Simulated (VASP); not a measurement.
VASP runs on Rb2Te5 (space group C2/m) share one base input (LDA (Ceperley-Alder, Perdew-Zunger), plane waves, VASP's LDA PAW potentials (set 64)) and change the settings named in each case.

File KPOINTS:
```
K-points
0
gamma
2 2 3
0 0 0
```

**INCAR**
```
ISIF  =  2   ! forces and stress, cell fixed
SIGMA  =  0.05
EDIFF  =  1E-6
NELM  =  100
LASPH  =  .TRUE.
ALGO  =  Normal   ! blocked Davidson
ISMEAR  =  -1   ! Fermi-Dirac
LCHARG  =  .FALSE.
SYSTEM  =  Rb2Te5
PREC  =  Accurate
LREAL  =  .FALSE.   ! projection in real space or not
LWAVE  =  .FALSE.
ENCUT  =  300   ! plane-wave cut-off (eV)
LMAXMIX  =  4
```

POSCAR:
```
Rb2Te5
1
    5.8679900000    -4.6362200000     0.0000000000
    5.8679900000     4.6362200000     0.0000000000
   -2.6338600000     0.0000000000     5.1772140000
Rb Te
2 5
Direct
  0.3183700000   0.3183700000   0.6414000000
  0.6816300000   0.6816300000   0.3586000000
  0.0000000000   0.0000000000   0.0000000000
  0.8546000000   0.3299200000   0.7589600000
  0.1454000000   0.6700800000   0.2410400000
  0.6700800000   0.1454000000   0.2410400000
  0.3299200000   0.8546000000   0.7589600000
```

POTCAR, in this order: Rb_sv Te (LDA.64 set). Program: vasp_std.

| change | E(σ→0) (eV/atom) | pressure (GPa) | largest force (eV/Å) | −TS (eV) |
|---|---|---|---|---|
| base run | -3.5269 | -1.92 | 0.156 | -0.0009 |
| GGA = PS, POTCAR Rb_sv Te (PBE.64 set) | -3.3192 | -0.95 | 0.189 | -0.0007 |
| GGA_COMPAT = .FALSE., LNONCOLLINEAR = .TRUE., LSORBIT = .TRUE., MAGMOM = 0.0 0.0 0.0 0.0 0.0 0.0 0.0 0.0 0.0 0.0 0.0 0.0 0.0 0.0 0.0 0.0 0.0 0.0 0.0 0.0 0.0, program vasp_ncl | -3.6169 | -1.75 | 0.184 | -0.0012 |
| KPOINTS 4×4×5 Γ-centred mesh | -3.5250 | -1.96 | 0.144 | -0.0009 |
 Energies of different potentials or functionals have different zeros.  Unless said otherwise, spin-orbit coupling is left out, though it shifts the bands of the heavy elements here. At 300 eV the pressure can carry a Pulay error.

Left out are runs that ran out of time, are held back, or changed the cell or the kind of run, fixed moments of cells without a moment, rows past the twelfth, gaps on odd meshes, pressures of charged cells and columns that move by less than the noise.

The structure comes from a computed database's Rb2Te5 entry; how it stands against other phases isn't given here. The cell was not relaxed at this level, forces remain on its atoms.
